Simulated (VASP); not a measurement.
These are PBE GGA, VASP's PBE PAW potentials (set 64) (plane waves; VASP) values and carry that method's errors.

Input for VASP

POSCAR:
```
Cr
1.0
  2.9430361593   0.0000000000   0.0000000000
  0.0000000000   2.8573166595   0.0000000000
  0.0000000000   0.0000000000   2.8573166595
Cr
2
direct
  0.0000000000   0.0000000000   0.0000000000
  0.5000000000   0.5000000000   0.5000000000
```

KPOINTS:
```
Automatic mesh
0
Gamma
12 12 12
0 0 0
```

INCAR:
```
ALGO = Normal
EDIFF = 1E-7
EDIFFG = -0.01
ENCUT = 480
GGA = PE
IBRION = 2
ISIF = 2
ISMEAR = 1
ISPIN = 2
LASPH = .TRUE.
LCHARG = .FALSE.
LMAXMIX = 4
LORBIT = 10
LREAL = .FALSE.
LWAVE = .FALSE.
MAGMOM = 1.0 -1.0
NELM = 100
NSW = 30
PREC = Accurate
SIGMA = 0.1
SYSTEM = Cr
```

POTCAR, in this order: Cr_pv (PBE.64 set). Program: vasp_std.

Output

**OUTCAR**
```
 ion  position               nearest neighbor table
   1  0.000  0.000  0.000-   2 2.50   2 2.50   2 2.50   2 2.50   2 2.50   2 2.50   2 2.50   2 2.50
  LATTYP: Found a simple tetragonal cell.
 ALAT       =     2.8573166595
 C/A-ratio  =     1.0300000000
 Subroutine PRICEL returns following result:
  LATTYP: Found a body centered tetragonal cell.
 ALAT       =     2.8573166595
 C/A-ratio  =     1.0300000000
 Subroutine GETGRP returns: Found 16 space group operations
The static configuration has the point symmetry D_4h.
The dynamic configuration has the point symmetry D_4h.
The overall configuration has the point symmetry D_4h.
 Subroutine INISYM returns: Found 16 space group operations
 Subroutine IBZKPT returns following result:
 Found    196 irreducible k-points:

 Following reciprocal coordinates:
            Coordinates               Weight
  0.000000  0.000000  0.000000      1.000000
  0.083333  0.000000  0.000000      2.000000
  0.166667  0.000000  0.000000      2.000000
  0.250000  0.000000  0.000000      2.000000
  0.333333  0.000000  0.000000      2.000000
  0.416667  0.000000  0.000000      2.000000
  0.500000  0.000000  0.000000      1.000000
  0.000000  0.083333  0.000000      4.000000
  0.083333  0.083333  0.000000      8.000000
  0.166667  0.083333  0.000000      8.000000
  0.250000  0.083333  0.000000      8.000000
  0.333333  0.083333  0.000000      8.000000
  0.416667  0.083333  0.000000      8.000000
  0.500000  0.083333  0.000000      4.000000
  0.000000  0.166667  0.000000      4.000000
  0.083333  0.166667  0.000000      8.000000
  0.166667  0.166667  0.000000      8.000000
  0.250000  0.166667  0.000000      8.000000
  0.333333  0.166667  0.000000      8.000000
  0.416667  0.166667  0.000000      8.000000
  0.500000  0.166667  0.000000      4.000000
  0.000000  0.250000  0.000000      4.000000
  0.083333  0.250000  0.000000      8.000000
  0.166667  0.250000  0.000000      8.000000
  0.250000  0.250000  0.000000      8.000000
  0.333333  0.250000  0.000000      8.000000
  0.416667  0.250000  0.000000      8.000000
  0.500000  0.250000  0.000000      4.000000
  0.000000  0.333333  0.000000      4.000000
  0.083333  0.333333  0.000000      8.000000
  0.166667  0.333333  0.000000      8.000000
  0.250000  0.333333  0.000000      8.000000
  0.333333  0.333333  0.000000      8.000000
  0.416667  0.333333  0.000000      8.000000
  0.500000  0.333333  0.000000      4.000000
  0.000000  0.416667  0.000000      4.000000
  0.083333  0.416667  0.000000      8.000000
  0.166667  0.416667  0.000000      8.000000
  0.250000  0.416667  0.000000      8.000000
  0.333333  0.416667  0.000000      8.000000
   k-points           NKPTS =    196   k-points in BZ     NKDIM =    196   number of bands    NBANDS=     16
   number of dos      NEDOS =    301   number of ions     NIONS =      2
   total plane-waves  NPLWV =   9600
   dimension x,y,z NGX =    24 NGY =   20 NGZ =   20
   dimension x,y,z NGXF=    48 NGYF=   40 NGZF=   40
   ions per type =               2
   PREC   = accura    normal or accurate (medium, high low for compatibility)
   ISTART =      0    job   : 0-new  1-cont  2-samecut
   ICHARG =      2    charge: 1-file 2-atom 10-const
   ISPIN  =      2    spin polarized calculation?
   LNONCOLLINEAR =      F non collinear calculations
   LSORBIT =      F    spin-orbit coupling
   INIWAV =      1    electr: 0-lowe 1-rand  2-diag
   ENCUT  =  480.0 eV  35.28 Ry    5.94 a.u.   5.26  5.10  5.10*2*pi/ulx,y,z
   NELM   =    100;   NELMIN=  2; NELMDL= -5     # of ELM steps
   EDIFF  = 0.1E-06   stopping-criterion for ELM
...
```

OSZICAR:
```
       N       E                     dE             d eps       ncg     rms          rms(c)
DAV:   1     0.221960809166E+03    0.22196E+03   -0.13810E+04 12584   0.173E+03
DAV:   2    -0.143024091644E+02   -0.23626E+03   -0.23468E+03 13104   0.485E+02
DAV:   3    -0.222212802307E+02   -0.79189E+01   -0.78473E+01 16632   0.100E+02
DAV:   4    -0.223327469906E+02   -0.11147E+00   -0.11125E+00 14608   0.121E+01
DAV:   5    -0.223356757088E+02   -0.29287E-02   -0.29287E-02 17776   0.153E+00    0.178E+01
DAV:   6    -0.190314973722E+02    0.33042E+01   -0.20504E+01 13624   0.537E+01    0.414E+00
DAV:   7    -0.190291084224E+02    0.23889E-02   -0.26512E-01 13680   0.731E+00    0.236E+00
DAV:   8    -0.190266643394E+02    0.24441E-02   -0.42810E-02 16256   0.163E+00    0.128E+00
DAV:   9    -0.190304295262E+02   -0.37652E-02   -0.15102E-01 15664   0.261E+00    0.582E-01
DAV:  10    -0.190323079051E+02   -0.18784E-02   -0.49328E-03 16336   0.580E-01    0.501E-01
DAV:  11    -0.190407368540E+02   -0.84289E-02   -0.33366E-01 16464   0.342E+00    0.369E-01
DAV:  12    -0.190409971632E+02   -0.26031E-03   -0.40767E-03 12624   0.658E-01    0.134E-01
DAV:  13    -0.190408923407E+02    0.10482E-03   -0.26251E-03 15632   0.356E-01    0.861E-02
DAV:  14    -0.190409825298E+02   -0.90189E-04   -0.16314E-03 16368   0.248E-01    0.367E-02
DAV:  15    -0.190409957793E+02   -0.13249E-04   -0.57717E-04 16176   0.140E-01    0.580E-03
DAV:  16    -0.190409964182E+02   -0.63894E-06   -0.95021E-06 13448   0.377E-02    0.556E-03
DAV:  17    -0.190409961837E+02    0.23454E-06   -0.31416E-07 17248   0.490E-03    0.346E-03
DAV:  18    -0.190409955201E+02    0.66355E-06   -0.92504E-07 14064   0.561E-03    0.163E-03
DAV:  19    -0.190409954991E+02    0.20998E-07   -0.91160E-07 12440   0.623E-03
   1 F= -.19040995E+02 E0= -.19041144E+02  d E =-.190410E+02  mag=     0.0000
```

### OUTCAR
```
------------------------ aborting loop because EDIFF is reached ----------------------------------------
  FORCE on cell =-STRESS in cart. coord.  units (eV):
  Direction    XX          YY          ZZ          XY          YZ          ZX
  --------------------------------------------------------------------------------------
  Total       -1.5696990     -0.0556719     -0.0556719     -0.0000000      0.0000000      0.0000000
  in kB     -104.6681654     -3.7122265     -3.7122265     -0.0000000      0.0000000      0.0000000
  external PRESSURE =     -37.3642062 kB  Pullay stress =       0.0000000 kB
  volume of cell :       24.03
      direct lattice vectors                 reciprocal lattice vectors
     2.943036159  0.000000000  0.000000000     0.339785156  0.000000000  0.000000000
     0.000000000  2.857316659  0.000000000     0.000000000  0.349978711  0.000000000
     0.000000000  0.000000000  2.857316659     0.000000000  0.000000000  0.349978711
 POSITION                                       TOTAL-FORCE (eV/Angst)
 -----------------------------------------------------------------------------------
      0.00000      0.00000      0.00000        -0.000000     -0.000000     -0.000000
      1.47152      1.42866      1.42866         0.000000      0.000000      0.000000
 -----------------------------------------------------------------------------------
    total drift:                                0.000000      0.000000     -0.000000
  FREE ENERGIE OF THE ION-ELECTRON SYSTEM (eV)
  ---------------------------------------------------
  free  energy   TOTEN  =       -19.0409954991 eV

  energy  without entropy=      -19.0414412387  energy(sigma->0) =      -19.04114408

 total charge

# of ion       s       p       d       tot
------------------------------------------
    1        0.426   6.379   4.175  10.980
    2        0.426   6.379   4.175  10.980
--------------------------------------------------
tot          0.852  12.758   8.349  21.959

 magnetization (x)

# of ion       s       p       d       tot
------------------------------------------
    1        0.016   0.010   1.232   1.258
    2       -0.016  -0.010  -1.232  -1.258
--------------------------------------------------
tot          0.000   0.000   0.000   0.000

 reached required accuracy - stopping structural energy minimisation
```
(Selected blocks of OUTCAR.)

OUTCAR:
```
 val. band max:       10.3993165502   @ k =   0.0000   0.4167   0.0000

 cond. band min:      10.4504526615   @ k =   0.4167   0.5000   0.0000


 Fermi energy:        10.4376627087

 spin component 1

 k-point     1 :       0.0000    0.0000    0.0000
  band No.  band energies     occupation
      1     -33.2055      1.00000
      2     -33.1580      1.00000
      3     -33.1580      1.00000
      4     -31.8229      1.00000
      5     -31.7839      1.00000
      6     -31.7839      1.00000
      7       2.7202      1.00000
      8       6.3351      1.00000
      9       6.4262      1.00000
     10       9.4812      1.00000
     11       9.4812      1.00000
     12       9.6979      1.00000
     13      11.5405     -0.00000
     14      11.7697     -0.00000
     15      12.9808      0.00000
     16      13.0101      0.00000

 k-point     2 :       0.0833    0.0000    0.0000
  band No.  band energies     occupation
      1     -33.2093      1.00000
      2     -33.1539      1.00000
      3     -33.1539      1.00000
      4     -31.8358      1.00000
      5     -31.7869      1.00000
      6     -31.7869      1.00000
      7       2.8621      1.00000
      8       6.4089      1.00000
      9       6.4976      1.00000
     10       9.4788      1.00000
     11       9.4788      1.00000
     12       9.7398      1.00000
     13      11.4410     -0.00000
     14      11.7949     -0.00000
     15      12.8375      0.00000
     16      12.8375      0.00000

 k-point     3 :       0.1667    0.0000    0.0000
  band No.  band energies     occupation
      1     -33.2196      1.00000
      2     -33.1427      1.00000
      3     -33.1427      1.00000
      4     -31.8710      1.00000
      5     -31.7956      1.00000
      6     -31.7956      1.00000
      7       3.2770      1.00000
      8       6.6068      1.00000
      9       6.7084      1.00000
     10       9.4779      1.00000
     11       9.4780      1.00000
...
```

The compound is Cr in the bcc, AFM order structure. This cell was strained or had an atom moved on purpose.
